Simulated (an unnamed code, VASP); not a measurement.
## Al27N26 (V_N) in two plane-wave programs

One calculation is typed for both programs; each brings its own data sets. How far apart do they land? Of the first pair: The structure shown is the start of the unnamed-code relaxation below; VASP solves that cell, so the two are compared at the walk's first step.

Main program and level: unnamed code; plane waves, with VASP 6.6.1 beside it; r2SCAN.

### 1. The structure

The cell holds 53 atoms: 27 Al and 26 N. Cell: a = 9.269 Å, b = 9.269 Å, c = 9.269 Å, α = 60.0°, β = 60.0°, γ = 60.0°. It derives from AlN (AlN (F-43m)). Nearest the centre at fractional (0.417, 0.417, 0.417): Al17 at 1.86 Å, Al23 at 1.88 Å, Al15 at 1.89 Å, Al14 at 1.89 Å, N41 at 3.05 Å, N38 at 3.05 Å, N33 at 3.07 Å, N49 at 3.08 Å.

Structure file:

```cif
data_structure
_symmetry_space_group_name_H-M 'P 1'
_symmetry_Int_Tables_number 1
_cell_length_a 9.2690
_cell_length_b 9.2690
_cell_length_c 9.2690
_cell_angle_alpha 60.000
_cell_angle_beta 60.000
_cell_angle_gamma 60.000
_cell_volume 563.10
loop_
_atom_site_label
_atom_site_type_symbol
_atom_site_fract_x
_atom_site_fract_y
_atom_site_fract_z
_atom_site_occupancy
Al1 Al 0.99930 0.99406 0.00369 1
Al2 Al 0.00365 0.00357 0.33147 1
Al3 Al 0.00111 0.99990 0.66085 1
Al4 Al 0.99783 0.33582 0.99498 1
Al5 Al 0.00074 0.33859 0.32788 1
Al6 Al 0.99736 0.33988 0.66412 1
Al7 Al 0.00330 0.66990 0.99952 1
Al8 Al 0.00132 0.66590 0.33833 1
Al9 Al 0.99615 0.66359 0.66789 1
Al10 Al 0.33234 0.00541 0.99478 1
Al11 Al 0.33629 0.00296 0.33379 1
Al12 Al 0.33981 0.99882 0.66335 1
Al13 Al 0.32674 0.33573 0.00179 1
Al14 Al 0.33962 0.32945 0.33154 1
Al15 Al 0.32741 0.33660 0.66589 1
Al16 Al 0.33289 0.66102 0.00110 1
Al17 Al 0.33259 0.66227 0.33944 1
Al18 Al 0.33994 0.66428 0.66453 1
Al19 Al 0.66039 0.00081 0.00148 1
Al20 Al 0.66747 0.00398 0.32705 1
Al21 Al 0.66311 0.99954 0.67299 1
Al22 Al 0.66558 0.33300 0.00600 1
Al23 Al 0.66515 0.33650 0.32779 1
Al24 Al 0.66804 0.33522 0.66991 1
Al25 Al 0.67077 0.66827 0.00049 1
Al26 Al 0.67271 0.66491 0.32902 1
Al27 Al 0.67077 0.66556 0.66939 1
N28 N 0.08756 0.08349 0.07722 1
N29 N 0.08014 0.08279 0.42305 1
N30 N 0.08395 0.08911 0.74820 1
N31 N 0.08815 0.41304 0.08599 1
N32 N 0.08128 0.42278 0.41669 1
N33 N 0.08307 0.42209 0.74465 1
N34 N 0.08240 0.75648 0.08064 1
N35 N 0.07748 0.75466 0.41812 1
N36 N 0.08337 0.74405 0.75459 1
N37 N 0.42012 0.08586 0.07702 1
N38 N 0.42004 0.08469 0.41841 1
N39 N 0.41950 0.07720 0.75354 1
N40 N 0.41011 0.41959 0.08500 1
N41 N 0.41290 0.41964 0.74623 1
N42 N 0.41079 0.74966 0.08497 1
N43 N 0.41061 0.75024 0.42108 1
N44 N 0.42073 0.75310 0.74822 1
N45 N 0.75431 0.07718 0.08403 1
N46 N 0.75502 0.07777 0.41598 1
N47 N 0.74578 0.08121 0.75037 1
N48 N 0.74719 0.42306 0.08278 1
N49 N 0.75245 0.41193 0.41413 1
N50 N 0.75632 0.41603 0.74808 1
N51 N 0.74625 0.74619 0.08643 1
N52 N 0.75357 0.75256 0.41678 1
N53 N 0.75349 0.75068 0.75221 1
```

### 2. The unnamed code: relaxation, r2SCAN

The unnamed code runs on its PAW soft_1 files.

The two programs are compared at the cell with which this relaxation starts, whose forces are those of its first step.

Contents of input.yaml:

```yaml
crystal:
  lattice:
    - [0.0, 2.18472995, 2.18472995]
    - [2.18472995, 0.0, 2.18472995]
    - [2.18472995, 2.18472995, 0.0]
  atoms:
    - { symbol: Al, position: [0.0, 0.0, 0.0] }
    - { symbol: "N", position: [0.25, 0.25, 0.25] }
  supercell: [3, 3, 3]
  defects: [{ vacancy: 27 }]
basis:
  ecutwfc: 500
  xc_grid: 2
hamiltonian:
  xc: r2scan
  pseudopotentials: { kind: paw, paw: { folder: soft_1 } }
kpoints:
  mp_grid: { grid: [1, 1, 1], shift: [0.25, 0.25, 0.25] }
magnetization:
  spin_polarized: true
  initial_magnetization: 1
  spin_locking: { lock_magnetization: hard }
scf:
  occupations: { method: fixed }
  max_iter: 80
output:
  forces: true
  charged_corrections: { epsilon: 4.64, static_epsilon: 8.51 }
relax:
  f_tol: 0.02
  max_steps: 80
  random_displacement: { amplitude: 0.05, seed: 1736 }
checkpoint:
  write: "../q0_M1.relax.run"
  compress: false
  write_wavefunctions: true
  write_every: 100000
```

On the command line:

```console
> dft run input.yaml --threads 4 --pin off --max-ram 7536MiB --backend cpu --events-out ev --progress --plain --runs-dir out
```

Numbers of over 12 decimals in the logs are rounded to 6 here.

What it wrote:

```text
Warning: This run holds its total moment fixed (magnetization.spin_locking.lock_magnetization: hard) and mixes its density by anderson or broyden (scf.mixing.algorithm, typed or taken by auto). Slabs with a fixed moment have converged under broyden above another state at the same moment, at the default mixing steps and at smaller ones, and under scf.lower_state_search: standard, light or off a state that such a mixer [...]
Engine: dft, x86_64-unknown-linux-gnu
Pseudopotentials: kind: paw
Pseudopotential: Al, paw, valence charge 3, recommended cutoff 500 eV (meta_gga), soft_1/Al.paw
Pseudopotential: N, paw, valence charge 5, recommended cutoff 500 eV (meta_gga), soft_1/N.paw
Functional definition: r2SCAN
  parameter k0 = 0.174
  parameter k1 = 0.065
  parameter a1 = 4.9479
  exchange = r2scan_x(k0 = k0, k1 = k1, a1 = a1)
  correlation = r2scan_c
Crystal: 53 atoms, lattice volume = 563.102 Å³
Basis set: ecut = 500 eV, 14331 PW (Γ), exchange–correlation on 144×144×144 points (8 copies of the dense FFT grid, shifted against one another)
Bands: 159, of which v1, the nominal top of the filled ones, is band 106 counted from 1 (105 counted from 0)
Symmetry: 1 space group operations
k-points: 1
Non-local potential: Al, projectors of the file, l = 0: 2, l = 1: 2, l = 2: 1
Non-local potential: N, projectors of the file, l = 0: 2, l = 1: 2, l = 2: 1
PAW form: soft (Blöchl's): semilocal exchange-correlation on the pseudo side does not see the compensation charge
PAW frozen core: Al, regenerated for the run's functional (the file was generated under x = pbe(κ = 0.804, μ = 0.219515), c = pbe(β = 0.066725))
PAW frozen core: N, regenerated for the run's functional (the file was generated under x = pbe(κ = 0.804, μ = 0.219515), c = pbe(β = 0.066725))
PAW one-centre angular grid: Al, 302 points (default); XC on 160 Gauss nodes
PAW one-centre angular grid: N, 302 points (default); XC on 160 Gauss nodes
Initial density: superposition of atomic densities (chi_scale 0.1, normalization cell, long waves kept (reshape's long-wave potential 0.18 eV rms))
Starting moments: Σ|m| = 1 μB on 53 of 53 sites
Initial wavefunctions: pseudopotential atomic-orbital guess
Functional: x = r2scan, c = r2scan; τ floored in thin density (d = 2e-4 eV/Å³)
SCF iter   1: F=—  HF=-24700.350611 eV  |F-HF|=—  |Δ(HF+E_count)|=         —  Δρ=6.70e-2 (↑6.62e-2 ↓6.70e-2)  dr2=1.25e2  dr2_τ=3.60e0  dr2_m=3.15e-2  M=1.000 μB ∫|m|=1.002 μB  β_m=1.20  ethr=3.10e-3  ⟨swp⟩=4.0  Hψ=1040  notcnv=0  defer=100
preconditioner: auto → Resta (q_TF=auto, 2.317 Å⁻¹)  ε∞=3.3  [insulator: Δε(μ)=0.318 eV  Ē_g=15.076 eV  n_scr=112 (ndim 8)  ℏωp=22.7 eV  f_vac=0.000  ε∞_Penn≈3.3]
spin=Collinear: Resta preconditioning applied to the charge; magnetization (m = ρ↑ − ρ↓) channel mixes plain (no charge-response kernel on spin).
SCF iter   2: F=—  HF=-24676.192520 eV  |F-HF|=—  |Δ(HF+E_count)|=    2.42e1  Δρ=3.44e-2 (↑3.44e-2 ↓3.42e-2)  dr2=3.30e1  dr2_τ=2.79e-1  dr2_m=4.52e-3  M=1.000 μB ∫|m|=1.108 μB  β_m=1.20  ethr=3.10e-3  ⟨swp⟩=3.0  Hψ=561  notcnv=0  defer=102  κ⁻¹=1.0e0(r=1)
SCF iter   3: F=—  HF=-24672.512197 eV  |F-HF|=—  |Δ(HF+E_count)|=    3.68e0  Δρ=1.75e-2 (↑1.75e-2 ↓1.75e-2)  dr2=4.34e0  dr2_τ=4.44e-2  dr2_m=5.81e-4  M=1.000 μB ∫|m|=1.218 μB  β_m=1.20  ethr=3.10e-3  ⟨swp⟩=3.0  Hψ=558  notcnv=0  defer=102  κ⁻¹=5.9e-2(r=2)
SCF iter   4: F=—  HF=-24672.984840 eV  |F-HF|=—  |Δ(HF+E_count)|=   4.73e-1  Δρ=1.16e-2 (↑1.16e-2 ↓1.15e-2)  dr2=1.55e0  dr2_τ=2.17e-2  dr2_m=8.15e-5  M=1.000 μB ∫|m|=1.212 μB  β_m=1.20  ethr=2.06e-3  ⟨swp⟩=2.0  Hψ=282  notcnv=0  defer=102  κ⁻¹=6.1e-3(r=3)
SCF iter   5: F=—  HF=-24673.153309 eV  |F-HF|=—  |Δ(HF+E_count)|=   1.68e-1  Δρ=1.30e-3 (↑1.29e-3 ↓1.30e-3)  dr2=2.41e-2  dr2_τ=5.88e-4  dr2_m=2.45e-4  M=1.000 μB ∫|m|=1.177 μB  β_m=1.20  ethr=7.35e-4  ⟨swp⟩=2.0  Hψ=229  notcnv=0  defer=103  κ⁻¹=6.4e-5(r=4)
SCF iter   6: F=—  HF=-24673.160035 eV  |F-HF|=—  |Δ(HF+E_count)|=   6.73e-3  Δρ=7.20e-4 (↑7.05e-4 ↓7.20e-4)  dr2=7.86e-3  dr2_τ=1.11e-4  dr2_m=6.30e-5  M=1.000 μB ∫|m|=1.167 μB  β_m=1.20  ethr=1.14e-5  ⟨swp⟩=3.0  Hψ=468  notcnv=0  defer=103  κ⁻¹=2.3e-5(r=5)
SCF iter   7: F=—  HF=-24673.161771 eV  |F-HF|=—  |Δ(HF+E_count)|=   1.74e-3  Δρ=3.17e-4 (↑3.17e-4 ↓3.12e-4)  dr2=1.82e-3  dr2_τ=1.51e-5  dr2_m=1.27e-5  M=1.000 μB ∫|m|=1.161 μB  β_m=1.20  ethr=3.73e-6  ⟨swp⟩=2.5  Hψ=435  notcnv=0  defer=103  κ⁻¹=1.1e-5(r=6)
[...]
atom  32  Al     0.01306136     0.00181961    -0.00540352
  atom  33  N      0.00808918    -0.00240022     0.00526212
  atom  34  Al    -0.01186050    -0.00294677    -0.00444220
  atom  35  N      0.00457673     0.00085987     0.00492766
  atom  36  Al     0.00590200    -0.00811323    -0.00298275
  atom  37  N      0.00644910    -0.00199565    -0.00013508
  atom  38  Al    -0.01276581     0.01042875    -0.00793054
  atom  39  N     -0.00596613    -0.01099136     0.00053104
  atom  40  Al     0.00869462     0.00215571    -0.00161465
  atom  41  N     -0.00367206     0.00003981    -0.00087389
  atom  42  Al    -0.01231975    -0.00971911     0.01070718
  atom  43  N     -0.00490889    -0.00195826    -0.00976035
  atom  44  Al    -0.00554330     0.00974814     0.00798445
  atom  45  N      0.00545320    -0.00427373    -0.00701300
  atom  46  Al     0.00282291     0.00458846    -0.00159403
  atom  47  N     -0.00526916    -0.00121945    -0.00019405
  atom  48  Al     0.00263764    -0.00127544     0.00753047
  atom  49  N     -0.00108682     0.00357757    -0.00985263
  atom  50  Al    -0.00423678    -0.00023634     0.00874433
  atom  51  N     -0.00470099    -0.00279851    -0.00307511
  atom  52  Al     0.00547950    -0.00340903    -0.00197754
  atom  53  N     -0.00014307     0.00053221    -0.00305052
  max |Σ_I F_I| component: 4.00e-3 eV/Å
--- Band table (eV) ---
  k-point 0 ↑: bands = [... 102 lower, 6.5145, 6.5166, 6.6687, 10.0691, 11.2919, 11.4616, 11.5638, 11.7720, ... 49 higher]
  k-point 0 ↓: bands = [... 102 lower, 6.5251, 6.5276, 6.9130, 11.1240, 11.5178, 11.5959, 11.7251, 11.7802, ... 49 higher]
--- Relaxed structure (7 steps of the walk, 7 accepted, 0 SCFs on fresh bases) ---
  F+E_penalty+E_count = -24674.77874585 eV   max|allowed force component| = 1.487e-2 eV/Å
  atoms:
    - { symbol: Al, position: [-0.000409485, 0.000449473, -0.000313767] }
    - { symbol: N, position: [0.083174, 0.084025, 0.083356] }
    - { symbol: Al, position: [7.405794022663314e-5, 0.000826802, 0.332825] }
    - { symbol: N, position: [0.083200, 0.083975, 0.416523] }
    - { symbol: Al, position: [0.000120348, -6.179801693430984e-5, 0.666755] }
    - { symbol: N, position: [0.083562, 0.083418, 0.750132] }
    - { symbol: Al, position: [7.0568250321007e-5, 0.333535, 0.000161202] }
    - { symbol: N, position: [0.083200, 0.417247, 0.083245] }
    - { symbol: Al, position: [-9.83777992021595e-5, 0.333317, 0.332675] }
    - { symbol: N, position: [0.089739, 0.415270, 0.414584] }
    - { symbol: Al, position: [0.00148871, 0.332647, 0.665362] }
    - { symbol: N, position: [0.081580, 0.416581, 0.750556] }
    - { symbol: Al, position: [0.000146234, 0.667382, -0.000704306] }
    - { symbol: N, position: [0.083578, 0.750843, 0.082742] }
    - { symbol: Al, position: [0.00152279, 0.666094, 0.331877] }
    - { symbol: N, position: [0.081590, 0.751237, 0.415925] }
    - { symbol: Al, position: [0.000643311, 0.666864, 0.666178] }
    - { symbol: N, position: [0.084179, 0.750393, 0.749662] }
    - { symbol: Al, position: [0.332596, 0.00105758, 0.000448533] }
    - { symbol: N, position: [0.416585, 0.084022, 0.083309] }
    - { symbol: Al, position: [0.332744, 0.000663133, 0.332811] }
    - { symbol: N, position: [0.416518, 0.079103, 0.418371] }
    - { symbol: Al, position: [0.332892, 0.000902344, 0.666555] }
    - { symbol: N, position: [0.416007, 0.089553, 0.746692] }
    - { symbol: Al, position: [0.332807, 0.333512, -9.651672216431928e-5] }
    - { symbol: N, position: [0.416467, 0.419056, 0.078433] }
    - { symbol: Al, position: [0.344175, 0.327094, 0.326378] }
    - { symbol: Al, position: [0.330622, 0.344537, 0.665501] }
    - { symbol: N, position: [0.419052, 0.417150, 0.752762] }
    - { symbol: Al, position: [0.332876, 0.667276, 0.000151717] }
    - { symbol: N, position: [0.416047, 0.747382, 0.088810] }
    - { symbol: Al, position: [0.330639, 0.666068, 0.343918] }
    - { symbol: N, position: [0.419102, 0.753472, 0.416387] }
    - { symbol: Al, position: [0.334189, 0.666981, 0.666227] }
    - { symbol: N, position: [0.417347, 0.751378, 0.750673] }
    - { symbol: Al, position: [0.666917, 0.000722557, 2.773126789745728e-5] }
    - { symbol: N, position: [0.750144, 0.084273, 0.083584] }
    - { symbol: Al, position: [0.666113, 0.000757566, 0.333498] }
    - { symbol: N, position: [0.750895, 0.081183, 0.419479] }
    - { symbol: Al, position: [0.666619, 0.000906157, 0.667482] }
    - { symbol: N, position: [0.750580, 0.083902, 0.750557] }
    - { symbol: Al, position: [0.666093, 0.334187, 8.842627625382793e-5] }
    - { symbol: N, position: [0.750899, 0.420174, 0.080489] }
    - { symbol: Al, position: [0.662635, 0.330506, 0.329794] }
    - { symbol: N, position: [0.747204, 0.416121, 0.415374] }
    - { symbol: Al, position: [0.667430, 0.333365, 0.666211] }
    - { symbol: N, position: [0.751823, 0.417110, 0.748555] }
    - { symbol: Al, position: [0.666595, 0.668197, 0.000229374] }
    - { symbol: N, position: [0.750629, 0.751308, 0.083129] }
    - { symbol: Al, position: [0.667417, 0.666957, 0.332659] }
    - { symbol: N, position: [0.751869, 0.749236, 0.416412] }
    - { symbol: Al, position: [0.667365, 0.667021, 0.666335] }
    - { symbol: N, position: [0.749690, 0.751407, 0.750689] }
```

Run time: 3.1 min. Hardware: 4 threads of Intel Xeon Platinum 8259CL at 2.50GHz (Skylake/Cascade Lake), shared host; peak memory 1.8 GiB.

In the SCF lines HF is the Harris–Foulkes energy and dr2 the Hartree energy of the density residual, in eV; the loop may stop once dr2 is under the threshold and the program's other checks hold. Hψ counts applications of the Hamiltonian.

### 3. VASP: single point, r2SCAN, start cell, pair 1

The same cell, functional and mesh now go to VASP, with its own data sets.

Lines of VASP's logs that name or quote its potential files are left out.

Contents of INCAR:

```
SYSTEM = Al27N26
PREC = Accurate
ENCUT = 580
EDIFF = 1E-06
NELM = 200
ISMEAR = 0
SIGMA = 0.01
LREAL = Auto
ALGO = Normal
METAGGA = R2SCAN
LASPH = .TRUE.
NBANDS = 144
ISPIN = 2
MAGMOM = 0 0 0 0 0 0 0 0 0 -0 0 0 0 0.03 0.02 0 0.02 -0 0 -0 0 -0 0.01 0 0 0 0 0 0 0 0 -0 0.02 0 0.02 0 -0 0.03 -0 0.03 0.03 -0 0.03 -0 0 0.02 0 0.02 -0 0 0 0 0
LORBIT = 11
LWAVE = .FALSE.
LCHARG = .FALSE.
ISIF = 2
ISYM = 0
NUPDOWN = 1
GGA_COMPAT = .FALSE.
LMIXTAU = .TRUE.
NCORE = 2
```

Contents of POSCAR:

```
Al27N26
1.0
    0.0000000000      6.5541898631      6.5541898631
    6.5541898631      0.0000000000      6.5541898631
    6.5541898631      6.5541898631      0.0000000000
Al N
27 26
Direct
    0.9992967857      0.9940554057      0.0036898534
    0.0036460647      0.0035732868      0.3314665955
    0.0011115790      0.9999016660      0.6608478836
    0.9978297852      0.3358186208      0.9949813782
    0.0007373146      0.3385874603      0.3278781276
    0.9973599331      0.3398820520      0.6641199890
    0.0033011708      0.6698982775      0.9995191625
    0.0013208345      0.6658998429      0.3383341109
    0.9961529952      0.6635917010      0.6678930717
    0.3323398537      0.0054094405      0.9947756320
    0.3362880914      0.0029574975      0.3337861804
    0.3398062227      0.9988240347      0.6633516256
    0.3267411449      0.3357265423      0.0017861094
    0.3396222182      0.3294529980      0.3315420434
    0.3274069786      0.3365978933      0.6658909173
    0.3328936979      0.6610183090      0.0010986102
    0.3325938896      0.6622654501      0.3394438590
    0.3399368261      0.6642760724      0.6645259889
    0.6603858128      0.0008130677      0.0014810374
    0.6674717381      0.0039766166      0.3270499550
    0.6631145253      0.9995432693      0.6729917186
    0.6655800474      0.3329976771      0.0059975376
    0.6651497883      0.3365003221      0.3277910840
    0.6680379408      0.3352218269      0.6699069743
    0.6707744347      0.6682699298      0.0004944928
    0.6727054132      0.6649078057      0.3290164071
    0.6707705440      0.6655618148      0.6693883747
    0.0875554435      0.0834872061      0.0772228163
    0.0801441537      0.0827871959      0.4230483184
    0.0839540830      0.0891120050      0.7482042941
    0.0881459817      0.4130381567      0.0859945335
    0.0812765591      0.4227781096      0.4166884172
    0.0830677035      0.4220911444      0.7446461885
    0.0823975978      0.7564772464      0.0806407063
    0.0774760894      0.7546581810      0.4181241400
    0.0833695714      0.7440498524      0.7545855557
    0.4201157668      0.0858614889      0.0770246988
    0.4200424549      0.0846936100      0.4184056393
    0.4194998249      0.0772022951      0.7535386681
    0.4101087329      0.4195875551      0.0850024964
    0.4128963391      0.4196366076      0.7462264753
    0.4107943249      0.7496596990      0.0849735836
    0.4106090999      0.7502374973      0.4210784334
    0.4207257583      0.7530984917      0.7482248153
    0.7543109985      0.0771833759      0.0840298361
    0.7550233672      0.0777669721      0.4159811597
    0.7457805773      0.0812062987      0.7503686348
    0.7471937192      0.4230572440      0.0827779651
    0.7524540184      0.4119266540      0.4141290620
    0.7563186456      0.4160346369      0.7480799462
    0.7462480645      0.7461855091      0.0864290647
    0.7535674283      0.7525601338      0.4167764525
    0.7534879372      0.7506766058      0.7522131801
```

Contents of KPOINTS:

```
Points of the shifted mesh
1
Reciprocal
 0.2500000000  0.2500000000  0.2500000000 1
```

Potentials, in the order of the species: Al and N (PBE family, release 64).

On the command line:

```console
> mpirun -np 8 vasp_std
```

What it wrote:

```text
[banner, memory and clock lines left out]
running    8 mpi-ranks, on    1 nodes
[...]
|                                                                             |
|               ----> ADVICE to this user running VASP <----                  |
|                                                                             |
|     You enforced a specific xc type in the INCAR file but a different       |
|     [... a line on the potential file left out ...]
|     I HOPE YOU KNOW WHAT YOU ARE DOING!                                     |
|                                                                             |

 LDA part: xc-table for (None), standard interpolation
 POSCAR, INCAR and KPOINTS ok, starting setup
[...]
entering main loop
       N       E                     dE             d eps       ncg     rms          rms(c)
DAV:   1     0.836261772354E+03    0.83626E+03   -0.10719E+05   576   0.149E+03
DAV:   2    -0.505455488662E+03   -0.13417E+04   -0.12792E+04   728   0.292E+02
DAV:   3    -0.613350681591E+03   -0.10790E+03   -0.10692E+03   696   0.909E+01
DAV:   4    -0.615021698057E+03   -0.16710E+01   -0.16659E+01   680   0.119E+01
[...]
DAV:  22    -0.498745387470E+03    0.19222E-05   -0.12339E-06   424   0.482E-03    0.286E-03
DAV:  23    -0.498745389242E+03   -0.17726E-05   -0.13822E-06   408   0.388E-03    0.117E-03
DAV:  24    -0.498745388821E+03    0.42086E-06   -0.34895E-07   336   0.256E-03
   1 F= -.49874539E+03 E0= -.49874539E+03  d E =-.506126E-13  mag=     1.0000
```

Parts of OUTCAR (step 3):

```text
  FREE ENERGIE OF THE ION-ELECTRON SYSTEM (eV)
  ---------------------------------------------------
  free  energy   TOTEN  =      -498.7453888214 eV

  energy  without entropy=     -498.7453888214  energy(sigma->0) =     -498.74538882

 magnetization (x)
# of ion       s       p       d       tot
------------------------------------------
    1        0.001   0.001   0.000   0.002
    2       -0.000   0.001   0.000   0.001
    3        0.000   0.000   0.000   0.000
    4        0.000   0.002   0.000   0.002
    5        0.000   0.001   0.000   0.002
    6       -0.000   0.000   0.000   0.000
    7        0.000   0.000   0.000   0.000
    8       -0.000   0.000   0.000   0.000
    9       -0.000  -0.000   0.000  -0.000
   10       -0.000  -0.000   0.000  -0.000
   11        0.003   0.006   0.000   0.009
   12        0.000   0.001   0.000   0.001
   13        0.003   0.005   0.000   0.008
[...]
--------------------------------------------------
tot          0.097   0.245   0.000   0.342
```

The run ends at a pressure of 0.68 GPa, with forces up to 2.1 eV/Å.

### 4. Side by side

Known differences besides the potentials themselves: VASP starts from the moments at which the unnamed code ended; VASP keeps PBE cores, the unnamed code makes them for the functional; fixed occupations in the unnamed code, narrow Gaussian smearing in VASP; the cutoff is 500 eV in the unnamed code and 580 eV in VASP (PREC = Accurate, projectors in real space). Total energies have different zeros and are not compared.

Forces on 8 of the 53 atoms, those with the largest forces and the largest differences (eV/Å; atoms numbered as in POSCAR):

```tsv
atom	unnamed code x, y, z	VASP x, y, z
Al1	0.049, -0.854, 1.626	0.060, -0.861, 1.640
Al3	1.202, 1.283, -0.829	1.205, 1.284, -0.834
Al9	0.671, 0.272, 1.750	0.678, 0.280, 1.759
N29	-0.882, -0.668, 1.770	-0.892, -0.676, 1.783
N34	-0.663, 1.173, -1.156	-0.666, 1.186, -1.165
N39	0.262, -1.416, 0.899	0.256, -1.427, 0.903
N43	-0.475, 0.186, 1.724	-0.475, 0.194, 1.732
N51	0.402, 0.456, 1.439	0.407, 0.458, 1.457
```

The forces differ by 6.7 meV/Å r.m.s., which is 0.9 % of the r.m.s. force of 0.752 eV/Å (both taken over all components). Moments aren't recorded for both runs of this pair, so they may hold unlike magnetic states.

### 5. The unnamed code: relaxation, r2SCAN

This run makes the geometry at which the two programs are then compared.

The structure compared here is the end of the unnamed-code relaxation.

This is the run of step 2 again, met here at its other cell.

(Part 1 of 2 ends here.)

[Lines on the potential files, build, host, timing and source positions are cut from VASP's logs without a mark.]

[Logs are printed without paths, hosts, clocks, repeated set-up lines and the standing remarks that a program may print on its own settings, such as how far it seeks lower states.]

[Hosts, paths, dates, database ids (printed as entryN), source tags and the programs' standing remarks are cut or masked in the printed files.]

[VASP runs that did not converge can be left out without a line of their own.]
